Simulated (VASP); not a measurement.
These are optB88-vdW, VASP's PBE PAW potentials (set 64) (plane waves; VASP 6.6.1) values and carry that method's errors.

VASP ran on this input.

**INCAR**
```
AGGAC=0.0
EDIFF=1E-6   # SCF stop (eV)
LASPH=.TRUE.
GGA=BO
LWAVE=.FALSE.
NSW=60
ISIF=3
ISMEAR=0   # Gaussian
ALGO=Normal
NELM=100
IBRION=2   # conjugate gradients
EDIFFG=-0.02   # ionic stop
PARAM2=0.22
LUSE_VDW=.TRUE.
PARAM1=0.1833333333
SYSTEM=ZrS2
ENCUT=520   # plane-wave cut-off (eV)
SIGMA=0.05
LMAXMIX=4   # l cut-off of mixed one-centre charges
LREAL=.FALSE.   # projection in real space or not
LCHARG=.FALSE.
PREC=Accurate
```

POSCAR:
```
ZrS2
1
    1.8202553323    -3.1527747401    -0.0000000000
    1.8202553323     3.1527747401     0.0000000000
    0.0000000000     0.0000000000     5.7991755292
Zr S
1 2
Direct
  0.0000000000   0.0000000000   0.0000000000
  0.3333330000   0.6666670000   0.2492600743
  0.6666670000   0.3333330000   0.7507399257
```

**KPOINTS**
```
Automatic
0
Gamma
6 6 4
```

POTCAR, in this order: Zr_sv S (PBE.64 set). Program: vasp_std.

The resulting files:

**OUTCAR**
```
 ion  position               nearest neighbor table
   1  0.000  0.000  0.000-   2 2.55   3 2.55   3 2.55   2 2.55   3 2.55   2 2.55
   2  0.333  0.667  0.249-   1 2.55   1 2.55   1 2.55
   3  0.667  0.333  0.751-   1 2.55   1 2.55   1 2.55
  LATTYP: Found a hexagonal cell.
 ALAT       =     3.6405106835
 C/A-ratio  =     1.5929566024
 Subroutine PRICEL returns:
 Original cell was already a primitive cell.
 Subroutine GETGRP returns: Found 12 space group operations
The static configuration has the point symmetry D_3d.
The dynamic configuration has the point symmetry D_3d.
 Subroutine INISYM returns: Found 12 space group operations
 Subroutine IBZKPT returns following result:
 Found     24 irreducible k-points:

 Following reciprocal coordinates:
            Coordinates               Weight
  0.000000  0.000000  0.000000      1.000000
  0.166667 -0.000000  0.000000      6.000000
  0.333333 -0.000000  0.000000      6.000000
  0.500000  0.000000  0.000000      3.000000
  0.166667  0.166667  0.000000      6.000000
  0.333333  0.166667  0.000000     12.000000
  0.333333  0.333333  0.000000      2.000000
  0.000000  0.000000  0.250000      2.000000
  0.166667 -0.000000  0.250000      6.000000
 -0.000000  0.166667  0.250000      6.000000
  0.333333 -0.000000  0.250000      6.000000
 -0.000000  0.333333  0.250000      6.000000
  0.500000  0.000000  0.250000      6.000000
  0.166667  0.166667  0.250000     12.000000
  0.333333  0.166667  0.250000     12.000000
 -0.166667  0.500000  0.250000     12.000000
  0.333333  0.333333  0.250000      4.000000
  0.000000  0.000000  0.500000      1.000000
  0.166667 -0.000000  0.500000      6.000000
  0.333333 -0.000000  0.500000      6.000000
  0.500000  0.000000  0.500000      3.000000
  0.166667  0.166667  0.500000      6.000000
...
```

**OSZICAR**
```
       N       E                     dE             d eps       ncg     rms          rms(c)
DAV:   1     0.184345683042E+03    0.18435E+03   -0.12264E+04   768   0.139E+03
DAV:   2    -0.820365414946E+01   -0.19255E+03   -0.19052E+03  1032   0.319E+02
DAV:   3    -0.178245596912E+02   -0.96209E+01   -0.96090E+01  1416   0.680E+01
DAV:   4    -0.179954635786E+02   -0.17090E+00   -0.17088E+00  1056   0.830E+00
DAV:   5    -0.180001837367E+02   -0.47202E-02   -0.47201E-02  1272   0.110E+00    0.168E+01
DAV:   6    -0.158489876835E+02    0.21512E+01   -0.93982E+00   888   0.168E+01    0.840E+00
DAV:   7    -0.158025025220E+02    0.46485E-01   -0.63218E-01  1176   0.485E+00    0.413E+00
DAV:   8    -0.158105046813E+02   -0.80022E-02   -0.94749E-02  1024   0.212E+00    0.762E-01
DAV:   9    -0.158109253668E+02   -0.42069E-03   -0.12691E-02  1056   0.776E-01    0.470E-01
DAV:  10    -0.158111883787E+02   -0.26301E-03   -0.15348E-03  1072   0.305E-01    0.163E-01
DAV:  11    -0.158111554443E+02    0.32934E-04   -0.11038E-04  1056   0.818E-02    0.540E-02
DAV:  12    -0.158111730559E+02   -0.17612E-04   -0.38277E-05   992   0.500E-02    0.208E-02
DAV:  13    -0.158111726567E+02    0.39921E-06   -0.11327E-06   768   0.635E-03
   1 F= -.15811173E+02 E0= -.15811173E+02  d E =-.158112E+02
       N       E                     dE             d eps       ncg     rms          rms(c)
DAV:   1    -0.161991976708E+02   -0.38802E+00   -0.14213E+01   840   0.348E+01    0.659E+00
DAV:   2    -0.158810061357E+02    0.31819E+00   -0.10394E+00   816   0.972E+00    0.229E+00
DAV:   3    -0.157882999909E+02    0.92706E-01   -0.35123E-01  1072   0.433E+00    0.783E-01
DAV:   4    -0.157944065202E+02   -0.61065E-02   -0.20137E-02  1096   0.837E-01    0.440E-01
DAV:   5    -0.157986281553E+02   -0.42216E-02   -0.10891E-02  1312   0.498E-01    0.210E-01
DAV:   6    -0.157992590305E+02   -0.63088E-03   -0.15569E-03  1304   0.227E-01    0.819E-02
DAV:   7    -0.157992466035E+02    0.12427E-04   -0.88217E-05   992   0.852E-02    0.268E-02
DAV:   8    -0.157992485413E+02   -0.19379E-05   -0.70032E-06  1200   0.163E-02    0.982E-03
DAV:   9    -0.157992486551E+02   -0.11378E-06   -0.20518E-06   616   0.745E-03
   2 F= -.15799249E+02 E0= -.15799249E+02  d E =0.119240E-01
       N       E                     dE             d eps       ncg     rms          rms(c)
DAV:   1    -0.159677027864E+02   -0.16845E+00   -0.47551E+00   840   0.198E+01    0.406E+00
DAV:   2    -0.158511785135E+02    0.11652E+00   -0.29219E-01   832   0.519E+00    0.130E+00
DAV:   3    -0.158238796514E+02    0.27299E-01   -0.14102E-01  1088   0.261E+00    0.549E-01
DAV:   4    -0.158262608489E+02   -0.23812E-02   -0.67079E-03   992   0.536E-01    0.312E-01
DAV:   5    -0.158277574898E+02   -0.14966E-02   -0.40567E-03  1288   0.315E-01    0.129E-01
DAV:   6    -0.158280494518E+02   -0.29196E-03   -0.64418E-04  1344   0.148E-01    0.331E-02
DAV:   7    -0.158280445695E+02    0.48823E-05   -0.15885E-05   856   0.361E-02    0.109E-02
DAV:   8    -0.158280435843E+02    0.98518E-06   -0.39634E-06  1064   0.113E-02
   3 F= -.15828044E+02 E0= -.15828044E+02  d E =-.168709E-01
       N       E                     dE             d eps       ncg     rms          rms(c)
DAV:   1    -0.158280733684E+02   -0.28799E-04   -0.10695E-03   840   0.299E-01    0.606E-02
DAV:   2    -0.158280475876E+02    0.25781E-04   -0.70256E-05   880   0.805E-02    0.199E-02
DAV:   3    -0.158280410760E+02    0.65116E-05   -0.29559E-05  1104   0.387E-02    0.792E-03
DAV:   4    -0.158280419292E+02   -0.85323E-06   -0.13237E-06   616   0.785E-03
   4 F= -.15828042E+02 E0= -.15828042E+02  d E =-.168693E-01
       N       E                     dE             d eps       ncg     rms          rms(c)
DAV:   1    -0.158286278716E+02   -0.58680E-03   -0.23008E-02   768   0.129E+00    0.131E-01
DAV:   2    -0.158283892229E+02    0.23865E-03   -0.16723E-03   936   0.254E-01    0.605E-02
DAV:   3    -0.158283318231E+02    0.57400E-04   -0.16818E-04  1000   0.108E-01    0.319E-02
DAV:   4    -0.158283185336E+02    0.13289E-04   -0.43542E-05  1224   0.459E-02    0.205E-02
DAV:   5    -0.158283179153E+02    0.61831E-06   -0.37907E-06   896   0.132E-02
   5 F= -.15828318E+02 E0= -.15828318E+02  d E =-.275986E-03
       N       E                     dE             d eps       ncg     rms          rms(c)
DAV:   1    -0.158288801139E+02   -0.56158E-03   -0.34983E-02   768   0.159E+00    0.159E-01
DAV:   2    -0.158285056658E+02    0.37445E-03   -0.24876E-03   904   0.310E-01    0.733E-02
DAV:   3    -0.158284209688E+02    0.84697E-04   -0.25353E-04   976   0.133E-01    0.391E-02
DAV:   4    -0.158284016483E+02    0.19320E-04   -0.63769E-05  1232   0.551E-02    0.255E-02
DAV:   5    -0.158284009648E+02    0.68350E-06   -0.60320E-06   968   0.165E-02
   6 F= -.15828401E+02 E0= -.15828401E+02  d E =-.359036E-03
       N       E                     dE             d eps       ncg     rms          rms(c)
DAV:   1    -0.158284125114E+02   -0.10863E-04   -0.55886E-04   776   0.201E-01    0.214E-02
DAV:   2    -0.158284072198E+02    0.52917E-05   -0.42061E-05  1000   0.409E-02    0.968E-03
DAV:   3    -0.158284056913E+02    0.15285E-05   -0.38266E-06   904   0.165E-02    0.532E-03
DAV:   4    -0.158284053673E+02    0.32395E-06   -0.98407E-07   464   0.790E-03
   7 F= -.15828405E+02 E0= -.15828405E+02  d E =-.363438E-03
```

File OUTCAR:
```
------------------------ aborting loop because EDIFF is reached ----------------------------------------
  FORCE on cell =-STRESS in cart. coord.  units (eV):
  Direction    XX          YY          ZZ          XY          YZ          ZX
  --------------------------------------------------------------------------------------
  Total        0.0030941      0.0030941      0.0560659      0.0000000      0.0000000      0.0000000
  in kB        0.0725434      0.0725434      1.3145059      0.0000000      0.0000000      0.0000000
  external PRESSURE =       0.4865309 kB  Pullay stress =       0.0000000 kB
  volume of cell :       68.34
      direct lattice vectors                 reciprocal lattice vectors
     1.839921728 -3.186837938  0.000000000     0.271750690 -0.156895333 -0.000000000
     1.839921728  3.186837938  0.000000000     0.271750690  0.156895333  0.000000000
    -0.000000000 -0.000000000  5.827164646    -0.000000000  0.000000000  0.171610047
 POSITION                                       TOTAL-FORCE (eV/Angst)
 -----------------------------------------------------------------------------------
      0.00000     -0.00000      0.00000        -0.000000     -0.000000      0.000000
      1.83992      1.06228      1.45506         0.000000      0.000000     -0.006275
      1.83992     -1.06228      4.37210        -0.000000     -0.000000      0.006275
 -----------------------------------------------------------------------------------
    total drift:                                0.000000      0.000000      0.000000
  FREE ENERGIE OF THE ION-ELECTRON SYSTEM (eV)
  ---------------------------------------------------
  free  energy   TOTEN  =       -15.8284053673 eV

  energy  without entropy=      -15.8284053673  energy(sigma->0) =      -15.82840537

 reached required accuracy - stopping structural energy minimisation
```
(Selected blocks of OUTCAR.)

File CONTCAR:
```
ZrS2
   1.00000000000000
     1.8399217282006846   -3.1868379377109073    0.0000000000000000
     1.8399217282006846    3.1868379377109073    0.0000000000000000
    -0.0000000000000000   -0.0000000000000000    5.8271646462109654
  Zr              S
     1     2
Direct
     0.0000000000000000    0.0000000000000000    0.0000000000000000
     0.3333330000000032    0.6666669999999968    0.2497033571497695
     0.6666669999999968    0.3333330000000032    0.7502966428502305
```

### OUTCAR
```
 val. band max:        4.6106683174   @ k =   0.0000   0.0000   0.0000

 cond. band min:       5.4257750521   @ k =   0.5000   0.0000   0.5000


 Fermi energy:         4.8655444428

 k-point     1 :       0.0000    0.0000    0.0000
  band No.  band energies     occupation
      1     -44.6267      2.00000
      2     -22.6639      2.00000
      3     -22.5268      2.00000
      4     -22.5268      2.00000
      5      -8.1484      2.00000
      6      -6.6675      2.00000
      7       0.1230      2.00000
      8       1.7507      2.00000
      9       1.7507      2.00000
     10       4.4045      2.00000
     11       4.4045      2.00000
     12       4.6107      2.00000
     13       6.0504      0.00000
     14       6.0504      0.00000
     15       6.8021      0.00000
     16       9.2900      0.00000

 k-point     2 :       0.1667   -0.0000    0.0000
  band No.  band energies     occupation
      1     -44.6223      2.00000
      2     -22.6507      2.00000
      3     -22.5891      2.00000
      4     -22.5402      2.00000
      5      -7.8829      2.00000
      6      -6.7372      2.00000
      7       0.4955      2.00000
      8       1.5665      2.00000
      9       1.9035      2.00000
     10       2.9843      2.00000
     11       3.8154      2.00000
     12       4.4677      2.00000
     13       6.0856      0.00000
     14       6.7293      0.00000
     15       7.0989      0.00000
     16       9.0434      0.00000

 k-point     3 :       0.3333   -0.0000    0.0000
  band No.  band energies     occupation
      1     -44.6134      2.00000
      2     -22.7118      2.00000
      3     -22.6230      2.00000
      4     -22.5670      2.00000
      5      -7.3236      2.00000
      6      -6.8409      2.00000
      7       0.9100      2.00000
      8       1.4451      2.00000
      9       1.7837      2.00000
     10       2.0870      2.00000
     11       3.3125      2.00000
     12       3.4741      2.00000
     13       5.7572      0.00000
...
```

Energy and stress use the plane-wave basis of the starting cell.

The compound is ZrS2 in the 1T layered structure. This run relaxes it. Symmetry was kept, so distortions that lower it aren't found.
